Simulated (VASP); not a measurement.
Here is the system:

```
CELL_PARAMETERS angstrom
      0.00000     2.82865     2.82865
      2.82865     0.00000     2.82865
      2.82865     2.82865     0.00000
ATOMIC_POSITIONS crystal
  Zn 0.00000 0.00000 0.00000
  Se 0.25000 0.25000 0.25000
```

Level of theory: r2SCAN meta-GGA, VASP's PBE PAW potentials (set 64) (plane waves; VASP). Run with 480 eV cut-off, 10×10×10 Γ-centred mesh, Gaussian smearing of 0.050 eV, potentials Zn Se.

Each row applies one change to this cell, which was relaxed at other settings and keeps the small stress of the first row; at a fixed cut-off the stress holds a Pulay part, so it need not integrate to ΔE exactly. Stress is in GPa, positive when the cell is compressed; gaps are those on the k-mesh, and 0.00 means metallic.

```json
[
 {"change": "none", "ΔE (meV/atom)": "0.0", "σxx": "0.34", "σyy": "0.34", "σzz": "0.34", "largest shear component, with its sign (GPa)": "0.00", "gap (eV)": "1.89"},
 {"change": "biaxial strain of +0.5 % in the xy plane", "ΔE (meV/atom)": "0.1", "σxx": "-0.38", "σyy": "-0.38", "σzz": "-0.18", "largest shear component, with its sign (GPa)": "0.00", "gap (eV)": "1.83"},
 {"change": "biaxial strain of -0.5 % in the xy plane", "ΔE (meV/atom)": "1.2", "σxx": "1.11", "σyy": "1.11", "σzz": "0.90", "largest shear component, with its sign (GPa)": "0.00", "gap (eV)": "1.93"},
 {"change": "biaxial strain of +1.0 % in the xy plane", "ΔE (meV/atom)": "1.1", "σxx": "-1.06", "σyy": "-1.06", "σzz": "-0.68", "largest shear component, with its sign (GPa)": "0.00", "gap (eV)": "1.78"},
 {"change": "biaxial strain of -1.0 % in the xy plane", "ΔE (meV/atom)": "3.2", "σxx": "1.84", "σyy": "1.84", "σzz": "1.46", "largest shear component, with its sign (GPa)": "0.00", "gap (eV)": "1.97"},
 {"change": "biaxial strain of +1.5 % in the xy plane", "ΔE (meV/atom)": "3.1", "σxx": "-1.71", "σyy": "-1.71", "σzz": "-1.15", "largest shear component, with its sign (GPa)": "0.00", "gap (eV)": "1.73"},
 {"change": "biaxial strain of -1.5 % in the xy plane", "ΔE (meV/atom)": "___", "σxx": "___", "σyy": "___", "σzz": "___", "largest shear component, with its sign (GPa)": "___", "gap (eV)": "___"},
 {"change": "biaxial strain of +2.0 % in the xy plane", "ΔE (meV/atom)": "6.1", "σxx": "-2.33", "σyy": "-2.33", "σzz": "-1.60", "largest shear component, with its sign (GPa)": "0.00", "gap (eV)": "1.67"},
 {"change": "biaxial strain of -2.0 % in the xy plane", "ΔE (meV/atom)": "10.7", "σxx": "3.55", "σyy": "3.55", "σzz": "2.74", "largest shear component, with its sign (GPa)": "0.00", "gap (eV)": "2.04"},
 {"change": "biaxial strain of +2.5 % in the xy plane", "ΔE (meV/atom)": "9.9", "σxx": "-2.92", "σyy": "-2.92", "σzz": "-2.03", "largest shear component, with its sign (GPa)": "0.00", "gap (eV)": "1.62"},
 {"change": "biaxial strain of -2.5 % in the xy plane", "ΔE (meV/atom)": "___", "σxx": "___", "σyy": "___", "σzz": "___", "largest shear component, with its sign (GPa)": "___", "gap (eV)": "___"},
 {"change": "biaxial strain of +3.0 % in the xy plane", "ΔE (meV/atom)": "14.5", "σxx": "-3.48", "σyy": "-3.48", "σzz": "-2.44", "largest shear component, with its sign (GPa)": "0.00", "gap (eV)": "1.57"},
 {"change": "biaxial strain of -3.0 % in the xy plane", "ΔE (meV/atom)": "22.9", "σxx": "5.40", "σyy": "5.40", "σzz": "4.18", "largest shear component, with its sign (GPa)": "0.00", "gap (eV)": "2.12"}
]
```

### Question
Complete the blanks.

### Answer

- biaxial strain of -2.5 % in the xy plane, ΔE (meV/atom): 16.2
- biaxial strain of -2.5 % in the xy plane, σxx: 4.46
- biaxial strain of -2.5 % in the xy plane, σyy: 4.46
- biaxial strain of -2.5 % in the xy plane, σzz: 3.44
- biaxial strain of -2.5 % in the xy plane, largest shear component, with its sign (GPa): 0.00
- biaxial strain of -2.5 % in the xy plane, gap (eV): 2.08
- biaxial strain of -1.5 % in the xy plane, ΔE (meV/atom): 6.4
- biaxial strain of -1.5 % in the xy plane, σxx: 2.68
- biaxial strain of -1.5 % in the xy plane, σyy: 2.68
- biaxial strain of -1.5 % in the xy plane, σzz: 2.08
- biaxial strain of -1.5 % in the xy plane, largest shear component, with its sign (GPa): 0.00
- biaxial strain of -1.5 % in the xy plane, gap (eV): 2.00

Failed runs are left out, and for metals the shear rows, which the mesh's noise covers.

The compound is ZnSe in the zinc blende structure.
